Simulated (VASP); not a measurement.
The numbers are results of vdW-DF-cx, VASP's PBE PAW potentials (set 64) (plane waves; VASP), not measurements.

A VASP calculation is set up with these files.

INCAR:
```
! general
SYSTEM   = Tb
PREC     = Accurate
ENCUT    = 520
LREAL    = .False.
LASPH    = .True.

! electronic loop
EDIFF    = 1E-7
NELM     = 100
ALGO     = Normal
LMAXMIX  = 6

! smearing
ISMEAR   = 1
SIGMA    = 0.1

! functional
GGA      = CX
LUSE_VDW = .True.
AGGAC    = 0.0

! ions
IBRION   = 2
NSW      = 30
ISIF     = 4
EDIFFG   = -0.01

! output
LWAVE    = .False.
LCHARG   = .False.
```

File POSCAR:
```
Tb
1.0
  1.7447418322  -3.0219810692   0.0000000000
  1.7447418322   3.0219810692   0.0000000000
  0.0000000000   0.0000000000   5.4522204488
Tb
2
Cartesian
  1.7447418322   1.0073290377   1.3630551122
  1.7447418322  -1.0073290377   4.0891653366
```

### KPOINTS
```
Automatic mesh
0
Gamma
12 12 7
0 0 0
```

POTCAR, in this order: Tb_3 (PBE.64 set). Program: vasp_std.

Output

**OSZICAR**
```
       N       E                     dE             d eps       ncg     rms          rms(c)
DAV:   1     0.488023855899E+02    0.48802E+02   -0.88698E+03  1976   0.125E+03
DAV:   2    -0.216272637516E+01   -0.50965E+02   -0.49856E+02  2101   0.267E+02
DAV:   3    -0.433525725623E+01   -0.21725E+01   -0.20254E+01  2675   0.316E+01
DAV:   4    -0.438285537804E+01   -0.47598E-01   -0.46606E-01  2234   0.468E+00
DAV:   5    -0.438389397019E+01   -0.10386E-02   -0.10380E-02  2704   0.570E-01    0.248E+01
DAV:   6    -0.439225010429E+01   -0.83561E-02   -0.19979E-02  2319   0.123E+00    0.148E+01
DAV:   7    -0.440541619339E+01   -0.13166E-01   -0.37370E-02  2274   0.169E+00    0.244E-01
DAV:   8    -0.440518258810E+01    0.23361E-03   -0.20534E-03  2341   0.375E-01    0.697E-02
DAV:   9    -0.440519320918E+01   -0.10621E-04   -0.20801E-04  2406   0.113E-01    0.310E-02
DAV:  10    -0.440518880879E+01    0.44004E-05   -0.32062E-05  2316   0.435E-02    0.346E-02
DAV:  11    -0.440518946671E+01   -0.65791E-06   -0.42582E-06  2306   0.154E-02    0.148E-03
DAV:  12    -0.440518963844E+01   -0.17173E-06   -0.36574E-07  2386   0.488E-03    0.412E-03
DAV:  13    -0.440518956455E+01    0.73883E-07   -0.46019E-08  1363   0.173E-03
   1 F= -.44051896E+01 E0= -.44055260E+01  d E =-.440519E+01
       N       E                     dE             d eps       ncg     rms          rms(c)
DAV:   1    -0.440715615181E+01   -0.19665E-02   -0.72228E-02  1991   0.199E+00    0.167E-01
DAV:   2    -0.440620546448E+01    0.95069E-03   -0.12492E-03  2306   0.308E-01    0.108E-01
DAV:   3    -0.440579006421E+01    0.41540E-03   -0.54727E-04  2396   0.184E-01    0.542E-02
DAV:   4    -0.440579130163E+01   -0.12374E-05   -0.76634E-05  2515   0.661E-02    0.266E-02
DAV:   5    -0.440579153735E+01   -0.23572E-06   -0.16195E-06  2513   0.958E-03    0.359E-03
DAV:   6    -0.440579149496E+01    0.42390E-07   -0.19628E-07  2118   0.332E-03
   2 F= -.44057915E+01 E0= -.44059647E+01  d E =-.601930E-03
       N       E                     dE             d eps       ncg     rms          rms(c)
DAV:   1    -0.440674763632E+01   -0.95610E-03   -0.42440E-02  1986   0.152E+00    0.128E-01
DAV:   2    -0.440618577817E+01    0.56186E-03   -0.73596E-04  2296   0.236E-01    0.837E-02
DAV:   3    -0.440594278775E+01    0.24299E-03   -0.31711E-04  2406   0.140E-01    0.438E-02
DAV:   4    -0.440594321630E+01   -0.42855E-06   -0.44987E-05  2475   0.507E-02    0.209E-02
DAV:   5    -0.440594334535E+01   -0.12905E-06   -0.97096E-07  2506   0.744E-03    0.240E-03
DAV:   6    -0.440594331987E+01    0.25473E-07   -0.10813E-07  1536   0.254E-03
   3 F= -.44059433E+01 E0= -.44059872E+01  d E =-.753755E-03
```

File OUTCAR:
```
------------------------ aborting loop because EDIFF is reached ----------------------------------------
  FORCE on cell =-STRESS in cart. coord.  units (eV):
  Direction    XX          YY          ZZ          XY          YZ          ZX
  --------------------------------------------------------------------------------------
  Total        0.9038743      0.9038740      0.9112382      0.0000000     -0.0000000      0.0000000
  in kB       25.1879197     25.1879120     25.3931265      0.0000000     -0.0000000      0.0000000
  external PRESSURE =      25.2563194 kB  Pullay stress =       0.0000000 kB
  volume of cell :       57.49
      direct lattice vectors                 reciprocal lattice vectors
     1.739092344 -3.012195840  0.000000000     0.287506297 -0.165991863  0.000000000
     1.739092344  3.012195840  0.000000000     0.287506297  0.165991863 -0.000000000
     0.000000000  0.000000000  5.487701408     0.000000000  0.000000000  0.182225658
 POSITION                                       TOTAL-FORCE (eV/Angst)
 -----------------------------------------------------------------------------------
      1.73909      1.00407      1.37193         0.000000      0.000000      0.000000
      1.73909     -1.00407      4.11578        -0.000000     -0.000000      0.000000
 -----------------------------------------------------------------------------------
    total drift:                                0.000002      0.000099     -0.000011
  FREE ENERGIE OF THE ION-ELECTRON SYSTEM (eV)
  ---------------------------------------------------
  free  energy   TOTEN  =        -4.4059433199 eV

  energy  without entropy=       -4.4060748994  energy(sigma->0) =       -4.40598718

 reached required accuracy - stopping structural energy minimisation
```
(Selected blocks of OUTCAR.)

### CONTCAR
```
Tb
   1.00000000000000
     1.7390923444380226   -3.0121958401239635    0.0000000000000000
     1.7390923444380226    3.0121958401239635    0.0000000000000000
     0.0000000000000000    0.0000000000000000    5.4877014079215849
  Tb
     2
Direct
     0.3333330000000032    0.6666669999999968    0.2500000000000000
     0.6666669999999968    0.3333330000000032    0.7500000000000000
```

OUTCAR:
```
 val. band max:        3.6952430525   @ k =   0.4167   0.0833   0.2857

 cond. band min:       3.7043056687   @ k =   0.3333   0.1667   0.1429


 Fermi energy:         3.6994762772

 k-point     1 :       0.0000    0.0000    0.0000
  band No.  band energies     occupation
      1     -19.1976      2.00000
      2     -18.3044      2.00000
      3     -18.3044      2.00000
      4     -18.1462      2.00000
      5     -18.1462      2.00000
      6     -18.0986      2.00000
      7      -1.4008      2.00000
      8       1.3584      2.00000
      9       5.5290     -0.00000
     10       5.5290     -0.00000
     11       5.5667     -0.00000
     12       5.8633      0.00000
     13       6.3227      0.00000

 k-point     2 :       0.0833    0.0000    0.0000
  band No.  band energies     occupation
      1     -19.1750      2.00000
      2     -18.3539      2.00000
      3     -18.3209      2.00000
      4     -18.1988      2.00000
      5     -18.1522      2.00000
      6     -18.1090      2.00000
      7      -1.2077      2.00000
      8       1.5431      2.00000
      9       5.0736     -0.00000
     10       5.2552     -0.00000
     11       5.7116      0.00000
     12       6.0924      0.00000
     13       6.2204      0.00000

 k-point     3 :       0.1667    0.0000    0.0000
  band No.  band energies     occupation
      1     -19.1102      2.00000
      2     -18.4891      2.00000
      3     -18.3642      2.00000
      4     -18.3372      2.00000
      5     -18.1702      2.00000
      6     -18.1404      2.00000
      7      -0.6656      2.00000
      8       2.0207      2.00000
      9       4.4368     -0.00000
     10       4.5179     -0.00000
     11       5.6337     -0.00000
     12       6.2498      0.00000
     13       6.2890      0.00000

 k-point     4 :       0.2500    0.0000    0.0000
  band No.  band energies     occupation
      1     -19.0120      2.00000
      2     -18.6726      2.00000
      3     -18.5152      2.00000
...
```

The 4f electrons are frozen in the core of the lanthanide potential, so 4f levels and their magnetism are missing. The run isn't spin-polarised, so the other valence electrons carry no moment either. Tb is a metal: the printed band maximum and minimum only bracket the Fermi energy on this k-mesh and don't mark a gap.

The crystal is elemental Tb in the hcp structure. This cell is one point of a volume scan, at 0.94 of the reference volume. Symmetry was kept, so distortions that lower it aren't found.
